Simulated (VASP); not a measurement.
Input of a VASP 6.6.1 run:

INCAR

```
  ALGO = Normal
  DIPOL = 0.5 0.5 0.497
  EDIFF = 1E-6
  ENCUT = 520
  GGA = PE
  IDIPOL = 3
  ISIF = 2
  ISMEAR = 0
  IVDW = 12
  LASPH = T
  LCHARG = F
  LDIPOL = T
  LREAL = F
  LWAVE = F
  NBANDS = 19
  NELM = 60
  PREC = Accurate
  SIGMA = 0.02
```

Contents of KPOINTS:

```
k-points
0
Gamma
  9 9 1
```

Contents of POSCAR:

```
SiCCl2
1.0
    3.0870000000      0.0000000000      0.0000000000
   -1.5435000000      2.6734204215      0.0000000000
    0.0000000000      0.0000000000     32.0000000000
C Si Cl
1 1 2
Direct
    0.3333333333      0.6666666667      0.5072034934
    0.6666666667      0.3333333333      0.4904679315
    0.3333333333      0.6666666667      0.5631871210
    0.6666666667      0.3333333333      0.4280621210
```

Potentials or basis: VASP PAW PBE potentials, release 64 (C, Si, Cl).

The run is started by

```sh
$ cat potpaw_PBE.64/C/POTCAR potpaw_PBE.64/Si/POTCAR potpaw_PBE.64/Cl/POTCAR > POTCAR
$ mpirun -np 1 vasp_std > vasp.out
```

What does it give for the band gap on the k mesh?

2.04 eV, direct.

What does it give for the dispersion energy per atom?

-0.212 eV.

Estimate the largest force.

0.826 eV/Å.

Forces on the atoms (eV/Å):
```
C    0.000  0.000  0.328
Si   0.000  0.000 -0.246
Cl   0.000  0.000  0.744
Cl   0.000  0.000 -0.826
```

Expect the measured gap to be larger: semilocal functionals such as PBE lack the derivative discontinuity.

Timing: the PBE+D3(BJ) single point behind this (4 atoms in its input) needed 60 s on one MPI rank of Intel Xeon Platinum 8488C (Sapphire Rapids). The host was shared with other jobs.
